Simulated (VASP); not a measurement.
Level of theory: LDA (Ceperley-Alder, Perdew-Zunger), VASP's LDA PAW potentials (set 64) (plane waves; VASP 6.6.1).

A VASP calculation is set up with these files.

INCAR:
```
ALGO  =  Normal
EDIFF  =  1E-7
ENCUT  =  520
ISIF  =  2
ISMEAR  =  0
LASPH  =  T
LCHARG  =  F
LREAL  =  F
LWAVE  =  F
NELM  =  100
PREC  =  Accurate
SIGMA  =  0.05
SYSTEM  =  Mg2Si
```

**KPOINTS**
```
kpoints
0
G
 7 7 7
```

### POSCAR
```
Mg2Si
1.0
  0.0000000000   3.0934082135   3.0934082135
  3.0934082135   0.0000000000   3.0934082135
  3.0934082135   3.0934082135   0.0000000000
Mg Si
2 1
direct
  0.2500000000   0.2500000000   0.2500000000
  0.7500000000   0.7500000000   0.7500000000
  0.0000000000   0.0000000000   0.0000000000
```

POTCAR, in this order: Mg Si (LDA.64 set). Program: vasp_std.

The resulting files:

### OSZICAR
```
       N       E                     dE             d eps       ncg     rms          rms(c)
DAV:   1     0.311437302295E+01    0.31144E+01   -0.28857E+03   320   0.739E+02
DAV:   2    -0.103811735357E+02   -0.13496E+02   -0.13225E+02   464   0.697E+01
DAV:   3    -0.107382652127E+02   -0.35709E+00   -0.35709E+00   424   0.110E+01
DAV:   4    -0.107396887892E+02   -0.14236E-02   -0.14236E-02   504   0.833E-01
DAV:   5    -0.107396927474E+02   -0.39582E-05   -0.39583E-05   416   0.303E-02    0.375E+00
DAV:   6    -0.102019977832E+02    0.53769E+00   -0.13083E+00   344   0.482E+00    0.208E+00
DAV:   7    -0.101177554886E+02    0.84242E-01   -0.40658E-01   432   0.282E+00    0.985E-01
DAV:   8    -0.101131466719E+02    0.46088E-02   -0.10071E-02   368   0.739E-01    0.197E-01
DAV:   9    -0.101130893933E+02    0.57279E-04   -0.24298E-04   472   0.926E-02    0.110E-01
DAV:  10    -0.101130973132E+02   -0.79199E-05   -0.48574E-05   448   0.377E-02    0.539E-02
DAV:  11    -0.101130963763E+02    0.93691E-06   -0.41783E-06   416   0.111E-02    0.124E-02
DAV:  12    -0.101130963516E+02    0.24704E-07   -0.50483E-07   440   0.376E-03
   1 F= -.10113096E+02 E0= -.10113090E+02  d E =-.131632E-04
```

OUTCAR:
```
------------------------ aborting loop because EDIFF is reached ----------------------------------------
  FORCE on cell =-STRESS in cart. coord.  units (eV):
  Direction    XX          YY          ZZ          XY          YZ          ZX
  --------------------------------------------------------------------------------------
  Total        0.7227198      0.7227198      0.7227198     -0.0000000     -0.0000000     -0.0000000
  in kB       19.5586471     19.5586471     19.5586471     -0.0000000     -0.0000000     -0.0000000
  external PRESSURE =      19.5586471 kB  Pullay stress =       0.0000000 kB
  volume of cell :       59.20
      direct lattice vectors                 reciprocal lattice vectors
     0.000000000  3.093408214  3.093408214    -0.161634018  0.161634018  0.161634018
     3.093408214  0.000000000  3.093408214     0.161634018 -0.161634018  0.161634018
     3.093408214  3.093408214  0.000000000     0.161634018  0.161634018 -0.161634018
  FREE ENERGIE OF THE ION-ELECTRON SYSTEM (eV)
  ---------------------------------------------------
  free  energy   TOTEN  =       -10.1130963516 eV

  energy  without entropy=      -10.1130831884  energy(sigma->0) =      -10.11308977
```
(Selected blocks of OUTCAR.)

**OUTCAR**
```
 val. band max:        3.9925787838   @ k =   0.0000   0.0000   0.0000

 cond. band min:       4.1917003705   @ k =   0.4286   0.4286   0.0000


 Fermi energy:         4.0882030715

 k-point     1 :       0.0000    0.0000    0.0000
  band No.  band energies     occupation
      1      -5.4778      2.00000
      2       3.9926      1.99316
      3       3.9926      1.99316
      4       3.9926      1.99316
      5       6.2140      0.00000
      6       6.6046      0.00000
      7       6.6046      0.00000
      8       6.6046      0.00000

 k-point     2 :       0.1429    0.0000    0.0000
  band No.  band energies     occupation
      1      -5.2807      2.00000
      2       2.5611      2.00000
      3       3.7877      2.00000
      4       3.7877      2.00000
      5       6.1761      0.00000
      6       6.9565      0.00000
      7       6.9565      0.00000
      8       7.7715      0.00000

 k-point     3 :       0.2857    0.0000    0.0000
  band No.  band energies     occupation
      1      -4.7278      2.00000
      2       0.6180      2.00000
      3       3.4668      2.00000
      4       3.4668      2.00000
      5       5.7343      0.00000
      6       6.9679      0.00000
      7       6.9679      0.00000
      8       9.3178      0.00000

 k-point     4 :       0.4286    0.0000    0.0000
  band No.  band energies     occupation
      1      -4.0459      2.00000
      2      -0.8105      2.00000
      3       3.2824      2.00000
      4       3.2824      2.00000
      5       5.4763      0.00000
      6       6.5948      0.00000
      7       6.5948      0.00000
      8       9.1605      0.00000

 k-point     5 :       0.1429    0.1429    0.0000
  band No.  band energies     occupation
      1      -5.2146      2.00000
      2       2.8022      2.00000
      3       3.3341      2.00000
      4       3.3341      2.00000
      5       5.9794      0.00000
      6       7.0393      0.00000
      7       7.6190      0.00000
...
```

The compound is Mg2Si in the antifluorite structure. This cell is one point of a volume scan, at 0.97 of the reference volume.
